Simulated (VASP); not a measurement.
Input of a VASP 6.6.1 run:

File INCAR:

```
SYSTEM = AlBiH2
ALGO = Fast
DIPOL = 0.5 0.5 0.383
EDIFF = 1E-6
ENCUT = 520
GGA = PE
IDIPOL = 3
ISIF = 2
ISMEAR = 0
IVDW = 12
LASPH = .True.
LCHARG = .False.
LDIPOL = .True.
LREAL = .False.
LWAVE = .False.
NBANDS = 30
NELM = 80
PREC = Accurate
SIGMA = 0.05
```

The input KPOINTS:

```
k-points
0
Gamma
  6 6 1
  0 0 0
```

POSCAR

```
AlBiH2
1.0
    4.5707521022      0.0000000000      0.0000000000
   -2.2853760511      3.9583874349      0.0000000000
    0.0000000000      0.0000000000     25.8921327626
Al Bi H
2 2 4
Direct
    0.3333333333      0.6666666667      0.2742645723
    0.4444444444      1.8888888889      0.5270852434
    0.6666666667      0.3333333333      0.2428310938
    0.7777777778      1.5555555556      0.4956517649
    0.3333333333      0.6666666667      0.3358574769
    0.6666666667      0.3333333333      0.1737979656
    0.4444444444      1.8888888889      0.5886781480
    0.7777777778      1.5555555556      0.4266186367
```

Potentials or basis: VASP PAW PBE potentials, release 64 (Al, Bi_d, H).

Command:

```bash
$ cat potpaw_PBE.64/Al/POTCAR potpaw_PBE.64/Bi_d/POTCAR potpaw_PBE.64/H/POTCAR > POTCAR
$ mpirun -np 1 vasp_std > vasp.out
```

(1) What does it give for the largest force?

(2) Estimate the dispersion energy per atom.

(3) Estimate the band gap on the k mesh.

## Answers

(1) 0.031 eV/Å.

(2) -0.095 eV.

(3) 0.39 eV, direct.

Caveat: spin-orbit coupling is left out, which as a rule narrows the gap of such compounds by several tenths of an eV.

Timing: the PBE+D3(BJ) single point behind this (8 atoms in its input) took 4 min of wall time on one MPI rank of AMD EPYC 9R45 (Zen 5). The host was shared with other jobs, which can slow a run.
